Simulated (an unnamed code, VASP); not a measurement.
# Cr (Chromium) in two plane-wave programs

Wanted: the spread between two codes on one cell, functional and k mesh. The cell is taken from a series of VASP runs on this material, whose earlier steps may have relaxed, scaled or displaced it; both programs get it as it stands.

Program: the unnamed code. Level of theory: plane waves, with VASP 6.6.1 beside it; relaxation of cell and atoms at r2SCAN and relaxation of cell and atoms at PBE. Results are calculated unless marked as measured.

## (1) Starting point

Symmetry: Im-3m, No. 229, cubic system. Conventional cell: a = 2.832 Å, b = 2.832 Å, c = 2.832 Å, α = 90.00°, β = 90.00°, γ = 90.00°. Nearest to Cr lie 8 Cr at 2.45 Å.

## (2) the unnamed code: relaxation of cell and atoms, r2SCAN

The unnamed code runs on its default PAW (the set named soft_2) files.

The relaxed volume is the usual yardstick between codes: its relative difference is about their pressure difference at one cell divided by the bulk modulus.

File input.yaml:

```yaml
crystal:
  lattice:
    - [-1.4157800641, 1.4157800641, 1.4157800641]
    - [1.4157800641, -1.4157800641, 1.4157800641]
    - [1.4157800641, 1.4157800641, -1.4157800641]
  atoms:
    - { symbol: Cr, position: [0.0, 0.0, 0.0], spin: 3.0 }
hamiltonian:
  xc: r2scan
  pseudopotentials: { kind: paw }
magnetization:
  spin_polarized: true
kpoints:
  mp_grid: { grid: [24, 24, 24] }
scf:
  occupations: { method: methfessel_paxton, width: 0.15 }
relax:
  f_tol: 0.01
  max_steps: 60
  cell: { stress_tol: 0.05 }
output:
  forces: true
  stress: true
  write_density: true
  write_potential: true
  elf: true
  volumetric_format: npy
```

Launch:

```console
dft run input.yaml --threads 4 --pin off --max-ram 9216MiB --backend cpu --events-out ev --progress --plain --runs-dir out
```

Numbers of over 12 decimals in the logs are rounded to 6 here.

Log:

```text
Engine: dft, aarch64-unknown-linux-gnu
Pseudopotentials: kind: paw
Pseudopotential: Cr, paw, valence charge 14, recommended cutoff 500 eV (meta_gga), Cr.paw
Functional definition: r2SCAN
  parameter k0 = 0.174
  parameter k1 = 0.065
  parameter a1 = 4.9479
  exchange = r2scan_x(k0 = k0, k1 = k1, a1 = a1)
  correlation = r2scan_c
Crystal: 1 atoms, lattice volume = 11.351 Å³
Basis set: ecut = 500 eV, 321 PW (Γ), exchange–correlation on 72×72×72 points (64 copies of the dense FFT grid, shifted against one another)
Bands: 13, of which v1, the nominal top of the filled ones, is band 7 counted from 1 (6 counted from 0)
Symmetry: 48 space group operations
Space group: Im-3m (ITA 229), of the structure as read, at distance tolerance 2.2e-5 Å
Magnetic group: BNS 229.140 (UNI 1642), of the structure as read, at distance tolerance 2.2e-5 Å
k-points: 413 of 13824
Non-local potential: Cr, projectors of the file, l = 0: 3, l = 1: 2, l = 2: 3, l = 3: 1
PAW form: soft (Blöchl's): semilocal exchange-correlation on the pseudo side does not see the compensation charge
PAW frozen core: Cr, regenerated for the run's functional (the file was generated under x = pbe(κ = 0.804, μ = 0.219515), c = pbe(β = 0.066725))
PAW one-centre angular grid: Cr, 590 points (default); XC on 160 Gauss nodes
Initial density: superposition of atomic densities (chi_scale 0.1, normalization cell)
Starting moments: Σ|m| = 3 μB on 1 of 1 site
Initial wavefunctions: pseudopotential atomic-orbital guess
Functional: x = r2scan, c = r2scan; τ floored in thin density (d = 2e-4 eV/Å³)
SCF iter   1: F=—  HF=-3382.335212 eV  |F-HF|=—  |Δ(HF+E_count)|=         —  Δρ=1.80e-1 (↑1.80e-1 ↓6.31e-2)  dr2=3.84e0  dr2_τ=3.72e-2  dr2_m=8.29e-1  M=1.806 μB ∫|m|=1.806 μB  β_m=0.75  ethr=3.10e-3  ⟨swp⟩=4.5  Hψ=51612  notcnv=0
Mixer restart at iter 1: flushing history
preconditioner: auto → none  [metal: Δε(μ)=0.004 eV  Ē_g=13.268 eV  σ=0.150 eV  W_gap=0.01  n_scr=0 (ndim 8)  ℏωp=27.0 eV  f_vac=0.000  D(μ)=1.67/eV (n_scr^D=18)]
SCF iter   2: F=—  HF=-3381.216462 eV  |F-HF|=—  |Δ(HF+E_count)|=    1.12e0  Δρ=3.80e-2 (↑3.80e-2 ↓2.69e-2)  dr2=2.78e-1  dr2_τ=8.91e-3  dr2_m=3.76e-2  M=1.727 μB ∫|m|=1.727 μB  β_m=1.00  ethr=3.10e-3  ⟨swp⟩=2.0  Hψ=26797  notcnv=0  defer=884  κ⁻¹=1.0e0(r=1)
SCF iter   3: F=—  HF=-3384.015061 eV  |F-HF|=—  |Δ(HF+E_count)|=         —  Δρ=1.84e-1 (↑1.84e-1 ↓1.53e-1)  dr2=2.16e-1  dr2_τ=9.47e-2  dr2_m=2.90e0  M=-0.000 μB ∫|m|=0.073 μB  β_m=1.00  ethr=1.98e-3  ⟨swp⟩=2.4  Hψ=18078  notcnv=0  defer=863
Mixer restart at iter 3: flushing history
SCF iter   4: F=—  HF=-3382.601316 eV  |F-HF|=—  |Δ(HF+E_count)|=    1.41e0  Δρ=3.59e-2 (↑3.59e-2 ↓3.51e-2)  dr2=4.03e-1  dr2_τ=3.25e-3  dr2_m=7.46e-4  M=0.023 μB ∫|m|=0.041 μB  β_m=0.30  ethr=3.57e-4  ⟨swp⟩=2.4  Hψ=21851  notcnv=0  defer=923
SCF iter   5: F=—  HF=-3382.453775 eV  |F-HF|=—  |Δ(HF+E_count)|=   1.48e-1  Δρ=5.67e-3 (↑4.90e-3 ↓5.67e-3)  dr2=8.03e-3  dr2_τ=1.00e-3  dr2_m=4.59e-4  M=0.017 μB ∫|m|=0.034 μB  β_m=0.30  ethr=3.57e-4  ⟨swp⟩=2.1  Hψ=23499  notcnv=0  defer=726  κ⁻¹=1.0e0(r=1)
SCF iter   6: F=—  HF=-3382.454795 eV  |F-HF|=—  |Δ(HF+E_count)|=   1.02e-3  Δρ=2.30e-3 (↑1.23e-3 ↓2.30e-3)  dr2=1.18e-4  dr2_τ=2.45e-5  dr2_m=3.02e-4  M=0.013 μB ∫|m|=0.027 μB  β_m=1.00  ethr=5.74e-5  ⟨swp⟩=2.3  Hψ=17877  notcnv=0  defer=682  κ⁻¹=3.7e-3(r=2)
SCF iter   7: F=—  HF=-3382.455674 eV  |F-HF|=—  |Δ(HF+E_count)|=   8.79e-4  Δρ=1.13e-3 (↑5.84e-4 ↓1.13e-3)  dr2=2.72e-5  dr2_τ=2.68e-6  dr2_m=6.57e-5  M=0.009 μB ∫|m|=0.015 μB  β_m=0.66  ethr=8.40e-7  ⟨swp⟩=2.0  Hψ=16569  notcnv=0  defer=706  κ⁻¹=4.9e-4(r=3)
SCF iter   8: F=—  HF=-3382.452346 eV  |F-HF|=—  |Δ(HF+E_count)|=         —  Δρ=4.91e-4 (↑4.91e-4 ↓2.75e-4)  dr2=1.46e-5  dr2_τ=5.58e-7  dr2_m=8.84e-6  M=0.007 μB ∫|m|=0.010 μB  β_m=1.11  ethr=1.94e-7  ⟨swp⟩=2.0  Hψ=16653  notcnv=0  defer=714
Mixer restart at iter 8: flushing history
iteration 8: the input's own smearing fills from here on; a Gaussian of 0.15 eV has filled iterations ahead of it
SCF iter   9: F=—  HF=-3382.452434 eV  |F-HF|=—  |Δ(HF+E_count)|=   8.81e-5  S|Δr|=    0.00e0  Δρ=2.54e-4 (↑1.53e-4 ↓2.54e-4)  dr2=2.80e-6  dr2_τ=2.02e-7  dr2_m=2.24e-6  M=0.006 μB ∫|m|=0.008 μB  β_m=1.20  ethr=1.04e-7  ⟨swp⟩=2.3  Hψ=15317  notcnv=0  defer=714  κ⁻¹=1.0e0(r=1)
SCF iter  10: F=—  HF=-3382.452497 eV  |F-HF|=—  |Δ(HF+E_count)|=   6.29e-5  S|Δr|=    0.00e0  Δρ=1.93e-4 (↑1.00e-4 ↓1.93e-4)  dr2=1.66e-6  dr2_τ=1.29e-7  dr2_m=1.19e-6  M=0.005 μB ∫|m|=0.007 μB  β_m=1.20  ethr=2.00e-8  ⟨swp⟩=2.2  Hψ=14612  notcnv=0  defer=714  κ⁻¹=2.0e-2(r=2)
SCF iter  11: F=—  HF=-3382.452598 eV  |F-HF|=—  |Δ(HF+E_count)|=   1.01e-4  S|Δr|=    0.00e0  Δρ=4.13e-5 (↑3.92e-5 ↓4.13e-5)  dr2=9.35e-9  dr2_τ=5.95e-9  dr2_m=1.63e-7  M=0.002 μB ∫|m|=0.002 μB  β_m=1.20  ethr=7.14e-10  ⟨swp⟩=5.0  Hψ=49941  notcnv=0  κ⁻¹=2.8e-3(r=3)
SCF iter  12: F=—  HF=-3382.452604 eV  |F-HF|=—  |Δ(HF+E_count)|=   6.58e-6  S|Δr|=    0.00e0  Δρ=3.46e-5 (↑3.46e-5 ↓2.08e-5)  dr2=3.55e-8  dr2_τ=2.73e-9  dr2_m=6.79e-8  M=0.001 μB ∫|m|=0.002 μB  β_m=1.20  ethr=6.68e-11  ⟨swp⟩=6.7  Hψ=45076  notcnv=0  κ⁻¹=3.3e-4(r=4)
[...]
iter 18 did not close the SCF: its close was put off for a magnetic moment that had not settled (scf_convergence_deferred on its scf_iter line)
SCF iter  18: F=-3382.452608 eV  HF=-3382.452608 eV  |F-HF|=8.79e-10  |Δ(HF+E_count)|=   1.05e-9  S|Δr|=    0.00e0  Δρ=4.72e-7 (↑4.72e-7 ↓4.10e-7)  dr2=8.85e-13  dr2_τ=5.12e-13  dr2_m=1.98e-11  M=0.000 μB ∫|m|=0.000 μB  β_m=1.20  ethr=1.00e-12  ⟨swp⟩=3.0  Hψ=38180  notcnv=0  κ⁻¹=2.3e-7(r=8)
SCF iter  19: F=-3382.452608 eV  HF=-3382.452608 eV  |F-HF|=9.09e-12  |Δ(HF+E_count)|=   1.21e-9  S|Δr|=    0.00e0  Δρ=7.36e-8 (↑3.51e-8 ↓7.36e-8)  dr2=2.58e-13  dr2_τ=1.42e-14  dr2_m=1.91e-13  M=-0.000 μB ∫|m|=0.000 μB  ethr=1.00e-12  ⟨swp⟩=3.0  Hψ=38041  notcnv=0
WARN: the starting moments were not kept: the SCF closed with an absolute magnetisation of 1.4e-6 μB, where they sum to 3 μB in size (1 site). That is at most 0.1 of that sum. Measured as dr2_m measures the in/out step, that magnetisation stands 2.5e-12 eV from none, at or under the dr2_threshold of 1.0e-7 eV: it is no larger than a step whose dr2_m would equal this threshold. The system may hold no moment; this SCF  [...]
SCF 1 converged in 19 iterations: F = -3382.452608 eV  dr2 = 2.58e-13
  greatest PAW one-centre occupation: 1.000 electrons in one spin orbital (limit 2), on the Cr atom at site 0 (counted from 0), in its partial waves of l = 0
relax step   1: F+E_penalty+E_count = -3382.45260829 eV  Δ(F+E_penalty+E_count) = +0.000e0 eV  max|allowed force component| = 0.000e0 eV/Å  Δτ_max = 0.0000 Å  P = -0.666 GPa  Ω = 11.351 Å³  (19 SCF iters, dr2 threshold 1.00e-7 eV, accepted)
[...]
relax step   2: F+E_penalty+E_count = -3382.45267706 eV  Δ(F+E_penalty+E_count) = -6.877e-5 eV  max|allowed force component| = 0.000e0 eV/Å  Δτ_max = 0.0000 Å  P = -0.121 GPa  Ω = 11.329 Å³  energy of the carried Pulay correction = +1.404e-5 eV  (9 SCF iters, dr2 threshold 1.00e-7 eV, accepted)
[...]
relax step   3: F+E_penalty+E_count = -3382.45268206 eV  Δ(F+E_penalty+E_count) = -4.999e-6 eV  max|allowed force component| = 0.000e0 eV/Å  Δτ_max = 0.0000 Å  P = +0.000 GPa  Ω = 11.324 Å³  energy of the carried Pulay correction = +1.717e-5 eV  (7 SCF iters, dr2 threshold 3.69e-8 eV, accepted)
[...]
relax step   4: F+E_penalty+E_count = -3382.45266608 eV  Δ(F+E_penalty+E_count) = +1.598e-5 eV  max|allowed force component| = 0.000e0 eV/Å  Δτ_max = 0.0000 Å  P = +0.000 GPa  Ω = 11.324 Å³  stress off target by 2.59e-4 GPa  SCF on the basis re-selected at this cell (its energy is not comparable with the rows above)  (6 SCF iters)
basis re-selected at this cell: Δ(F+E_penalty+E_count) = +1.598e-5 eV, ΔP = -0.000 GPa vs the last step (what re-selecting the basis moved, of the pressure what is left beyond the Pulay correction that the steps carried, after the strain that the cell walked since its last selection, with what the two solves' SCF thresholds leave and, on support functions, any second-order correction that the steps lacked; it is no measure of the basis error at this ecutwfc). This SCF's stress stands 2.59e-4 GPa from its target on what of the cell is left free (relax.cell.stress_tol is 5.00e-2 GPa) and its largest allowed force component is 0.00e0 eV/Å (relax.f_tol is 1.00e-2 eV/Å): [rest of the remark cut]
SCF converged after 6 iterations
Stability not checked: this state was not tested for a lower state beside it, because cold or Methfessel-Paxton smearing, or corrected tetrahedra, fill the levels in a way that the test cannot read (fill_not_monotonic; see scf.lower_state_search)
Magnetization: 0.0000 μB (7.0000 up, 7.0000 down)
Absolute magnetization: 0.0000 μB (∫|ρ↑−ρ↓|, with the PAW one-centre terms)
Spin contamination: 0.0000 ħ² per cell (⟨S²⟩ above its minimum at these occupations)
Per-site moments (μB) at R_I (Å): [(7.635036195276076e-7, 1.010725)]
Free energy (F): -3382.452666 eV
Harris-Foulkes:  -3382.452666 eV  (|F-HF|=9.09e-13)
Internal energy: -3382.452406 eV  (E = F + TS)
E sigma→0 (E₀):  -3382.452601 eV
Entropy (-TS):   -0.000260 eV (-0.260 meV/atom)
Fermi energy:    19.822404 eV
--- Per-component energies (eV) ---
  E_band       = -156.295673
  E_kinetic    = 343.987442
  E_local      = -1154.546803  (includes V_loc(G=0)·N_el)
  E_nonlocal   = 78.432421
  E_hartree    = 505.379300
  E_xc         = -138.294582
  E_vxc        = -201.237422  (∫ρ·V_xc dr)
  E_paw        = -1202.000824  (= ΣΔE_a)
  E_vpaw       = -246.372660  (= ΣTr[D̂ρ^β])
  E_aug_tail   = 0.000233  (compensation charges beyond the density's cutoff)
  E_vtau       = 12.682517  (kinetic-family band-sum trace: ∫τ·v_τ [+ j·A + Jᵃ·Aᵃ] dr)
  E_ewald      = -1815.137267
  E_core_change = -0.272327  (= ΣΔE_core)
  E_smearing   = -0.000260  (= −TS)
  E_closure    = -0.000000  (closes the sum)
  Σ components = -3382.452666   (vs F -3382.452666, Δ=0.00e0)
--- Forces (eV/Å), atoms counted from 1 ---
  atom   1  Cr    -0.00000000     0.00000000    -0.00000000
  max |Σ_I F_I| component: 8.01e-32 eV/Å
--- Stress (GPa, compression-positive) ---
        0.000259      -0.000000      -0.000000
       -0.000000       0.000259      -0.000000
        0.000000      -0.000000       0.000259
  P = ⅓ Tr σ = 0.0003 GPa (0.003 kbar)
--- Band table (eV; the first three rows and the last of 826) ---
  k-point 0 ↑: bands = [... 3 lower, -24.4801, 11.3036, 18.7895, 18.7895, 18.7895, 21.2303, 21.2303, 43.1212, ... 2 higher]
  k-point 1 ↑: bands = [... 3 lower, -24.4802, 11.3853, 18.7572, 18.7844, 18.8449, 21.1923, 21.2324, 42.9137, ... 2 higher]
  k-point 2 ↑: bands = [... 3 lower, -24.4805, 11.6267, 18.6633, 18.7644, 19.0090, 21.0916, 21.2391, 42.3275, ... 2 higher]
  k-point 412 ↓: bands = [... 3 lower, -25.1786, 15.2511, 15.2511, 22.3595, 22.3595, 22.3595, 31.0013, 31.0013, ... 2 higher]
--- Relaxed structure (3 steps of the walk, 3 accepted, 1 SCFs on fresh bases) ---
  F+E_penalty+E_count = -3382.45266608 eV   max|allowed force component| = 0.000e0 eV/Å   (the final SCF, on the basis selected at the relaxed cell)
  cell:  # Å, volume = 11.3241 Å³
    - [-1.414648, 1.414648, 1.414648]
    - [1.414648, -1.414648, 1.414648]
    - [1.414648, 1.414648, -1.414648]
  atoms:
    - { symbol: Cr, position: [0.0, 0.0, 0.0] }
```

Run time: 29 s. Hardware: 4 threads of Arm Neoverse V1, shared host; peak memory 0.51 GiB.

(Continued in part 2 of 2.)

[Lines on the potential files, build, host, timing and source positions are cut from VASP's logs without a mark.]

[Logs are printed without paths, hosts, clocks, repeated set-up lines and the standing remarks that a program may print on its own settings, such as how far it seeks lower states.]

[Hosts, paths, dates, database ids (printed as entryN), source tags and the programs' standing remarks are cut or masked in the printed files.]
